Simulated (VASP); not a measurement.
All values below come from PBEsol GGA, VASP's PBE PAW potentials (set 64) (plane waves; VASP).

VASP ran on this input.

INCAR:
```
SYSTEM  =  Eu
LMAXMIX  =  6   # l cut-off of mixed one-centre charges
GGA  =  PS
LWAVE  =  F
ICHARG  =  11
PREC  =  Accurate
LCHARG  =  F
ALGO  =  Normal   # blocked Davidson
LASPH  =  T   # aspherical one-centre terms
EDIFF  =  1E-7
NELM  =  100   # most electronic steps
LREAL  =  F   # projection in real space or not
ISMEAR  =  0   # Gaussian
ENCUT  =  400   # plane-wave cut-off (eV)
LORBIT  =  11
SIGMA  =  0.05   # width (eV)
```

### KPOINTS
```
k-points along high-symmetry lines
15
Line-mode
Reciprocal
  0.000000   0.000000   0.000000 ! GAMMA
  0.500000  -0.500000   0.500000 ! H

  0.500000  -0.500000   0.500000 ! H
  0.000000  -0.000000   0.500000 ! N

  0.000000  -0.000000   0.500000 ! N
  0.000000   0.000000   0.000000 ! GAMMA

  0.000000   0.000000   0.000000 ! GAMMA
  0.250000   0.250000   0.250000 ! P

  0.250000   0.250000   0.250000 ! P
  0.500000  -0.500000   0.500000 ! H

  0.250000   0.250000   0.250000 ! P
  0.000000  -0.000000   0.500000 ! N
```

File POSCAR:
```
Eu
1
   -2.1480939570     2.1480939570     2.1480939570
    2.1480939570    -2.1480939570     2.1480939570
    2.1480939570     2.1480939570    -2.1480939570
Eu
1
Direct
  0.0000000000   0.0000000000   0.0000000000
```

POTCAR, in this order: Eu_2 (PBE.64 set). Program: vasp_std. Read from the step before: CHGCAR.

The run wrote:

### OUTCAR
```
 ion  position               nearest neighbor table
   1  0.000  0.000  0.000-
  LATTYP: Found a body centered cubic cell.
 ALAT       =     4.2961879140
 Subroutine PRICEL returns:
 Original cell was already a primitive cell.
 Subroutine GETGRP returns: Found 48 space group operations
The static configuration has the point symmetry O_h .
The dynamic configuration has the point symmetry O_h .
 Subroutine INISYM returns: Found 48 space group operations
   k-points           NKPTS =     90   k-points in BZ     NKDIM =     90   number of bands    NBANDS=      8
   number of dos      NEDOS =    301   number of ions     NIONS =      1
   total plane-waves  NPLWV =  13824
   dimension x,y,z NGX =    24 NGY =   24 NGZ =   24
   dimension x,y,z NGXF=    48 NGYF=   48 NGZF=   48
   ions per type =               1
   PREC   = accura    normal or accurate (medium, high low for compatibility)
   ISTART =      0    job   : 0-new  1-cont  2-samecut
   ICHARG =     11    charge: 1-file 2-atom 10-const
   ISPIN  =      1    spin polarized calculation?
   LNONCOLLINEAR =      F non collinear calculations
   LSORBIT =      F    spin-orbit coupling
   INIWAV =      1    electr: 0-lowe 1-rand  2-diag
   ENCUT  =  400.0 eV  29.40 Ry    5.42 a.u.   6.07  6.07  6.07*2*pi/ulx,y,z
   NELM   =    100;   NELMIN=  2; NELMDL= -5     # of ELM steps
   EDIFF  = 0.1E-06   stopping-criterion for ELM
   LREAL  =      F    real-space projection
   NLSPLINE    = F    spline interpolate recip. space projectors
   LMAXMIX     =    6 max onsite mixed and CHGCAR
   VOSKOWN=      0    Vosko Wilk Nusair interpolation
   EDIFFG = 0.1E-05   stopping-criterion for IOM
   NSW    =      0    number of steps for IOM
   NBLOCK =      1;   KBLOCK =      1    inner block; outer block
   IBRION =     -1    ionic relax: 0-MD 1-quasi-New 2-CG
   NFREE  =      0    steps in history (QN), initial steepest desc. (CG)
   ISIF   =      2    stress and relaxation
   ISYM   =      2    0-nonsym 1-usesym 2-fastsym
   TEIN   =    0.0    initial temperature
   TEBEG  =    0.0;   TEEND  =   0.0 temperature during run
   SMASS  =  -3.00    Nose mass-parameter (am)
   PSTRESS=    0.0 pullay stress
   NELECT =       8.0000    total number of electrons
   EFERMI =   0.00;   METHOD = LEGACY
   ISMEAR =     0;   SIGMA  =   0.05  broadening in eV -4-tet -1-fermi 0-gaus
   IALGO  =     38    algorithm
   LDIAG  =      T    sub-space diagonalisation (order eigenvalues)
   IMIX   =      4    mixing-type and parameters
     AMIX     =   0.40;   BMIX     =  1.00
     AMIX_MAG =   1.60;   BMIX_MAG =  1.00
     AMIN     =   0.10
   GGA     = PS    functional components
   VOSKOWN =     0    Vosko Wilk Nusair interpolation
   LHFCALC =     F    Hartree Fock is set to
   LHFONE  =     F    Hartree Fock one center treatment
   AEXX    =    0.0000 exact exchange contribution
   IVDW    =     0    specifies the selected vdW correction
   LEPSILON=     F    determine dielectric tensor
   LRPA    =     F    only Hartree local field effects (RPA)
  energy-cutoff  :      400.00
  volume of cell :       39.65
      direct lattice vectors                 reciprocal lattice vectors
    -2.148093957  2.148093957  2.148093957     0.000000000  0.232764493  0.232764493
     2.148093957 -2.148093957  2.148093957     0.232764493  0.000000000  0.232764493
     2.148093957  2.148093957 -2.148093957     0.232764493  0.232764493  0.000000000
 k-point     1 :   0.0000 0.0000 0.0000  plane waves:     683
 k-point     2 :   0.0357-0.0357 0.0357  plane waves:     687
 k-point     3 :   0.0714-0.0714 0.0714  plane waves:     703
 k-point     4 :   0.1071-0.1071 0.1071  plane waves:     711
 k-point     5 :   0.1429-0.1429 0.1429  plane waves:     707
 k-point     6 :   0.1786-0.1786 0.1786  plane waves:     707
 k-point     7 :   0.2143-0.2143 0.2143  plane waves:     719
 k-point     8 :   0.2500-0.2500 0.2500  plane waves:     711
 k-point     9 :   0.2857-0.2857 0.2857  plane waves:     719
 k-point    10 :   0.3214-0.3214 0.3214  plane waves:     727
 k-point    11 :   0.3571-0.3571 0.3571  plane waves:     727
...
```

**OSZICAR**
```
       N       E                     dE             d eps       ncg     rms          rms(c)
DAV:   1     0.846793854548E+01    0.84679E+01   -0.34959E+03  1520   0.684E+02
DAV:   2    -0.247913716338E+01   -0.10947E+02   -0.10415E+02  2120   0.102E+02
DAV:   3    -0.262356607049E+01   -0.14443E+00   -0.12362E+00  1816   0.781E+00
DAV:   4    -0.262545304298E+01   -0.18870E-02   -0.18868E-02  2440   0.121E+00
DAV:   5    -0.262545618257E+01   -0.31396E-05   -0.31396E-05  1848   0.386E-02
DAV:   6    -0.262545619897E+01   -0.16403E-07   -0.16488E-07  2424   0.319E-03
   1 F= -.26254562E+01 E0= -.26251388E+01  d E =-.634723E-03
```

File OUTCAR:
```
 val. band max:        2.0126104611   @ k =   0.2857  -0.2857   0.5000

 cond. band min:       2.0599885546   @ k =   0.1964   0.1964   0.1964



 k-point     1 :       0.0000    0.0000    0.0000
  band No.  band energies     occupation
      1     -16.3315      2.00000
      2     -16.3315      2.00000
      3     -16.3315      2.00000
      4      -1.9636      2.00000
      5       4.6389      0.00000
      6       4.6389      0.00000
      7       4.6389      0.00000
      8       6.5488      0.00000

 k-point     2 :       0.0357   -0.0357    0.0357
  band No.  band energies     occupation
      1     -16.3437      2.00000
      2     -16.3367      2.00000
      3     -16.3367      2.00000
      4      -1.8972      2.00000
      5       4.6148      0.00000
      6       4.6148      0.00000
      7       4.6721      0.00000
      8       6.3861      0.00000

 k-point     3 :       0.0714   -0.0714    0.0714
  band No.  band energies     occupation
      1     -16.3784      2.00000
      2     -16.3522      2.00000
      3     -16.3522      2.00000
      4      -1.7015      2.00000
      5       4.5534      0.00000
      6       4.5534      0.00000
      7       4.7713      0.00000
      8       5.9645      0.00000

 k-point     4 :       0.1071   -0.1071    0.1071
  band No.  band energies     occupation
      1     -16.4307      2.00000
      2     -16.3771      2.00000
      3     -16.3771      2.00000
      4      -1.3872      2.00000
      5       4.4820      0.00000
      6       4.4820      0.00000
      7       4.9352      0.00000
      8       5.4057      0.00000

 k-point     5 :       0.1429   -0.1429    0.1429
  band No.  band energies     occupation
      1     -16.4936      2.00000
      2     -16.4106      2.00000
      3     -16.4106      2.00000
      4      -0.9714      2.00000
      5       4.4318      0.00000
      6       4.4318      0.00000
      7       4.7994      0.00000
      8       5.1618      0.00000
...
```

The 4f electrons are frozen in the core of the lanthanide potential, so 4f levels and their magnetism are missing. The run gives a metal: band 5 is filled at some k-points and empty at others, so the band edges printed above don't enclose a gap. The density is held fixed in this step, so its total energy and stress have no physical meaning.

The crystal is elemental Eu in the bcc structure. It was relaxed first, which changed the volume by -17 %.
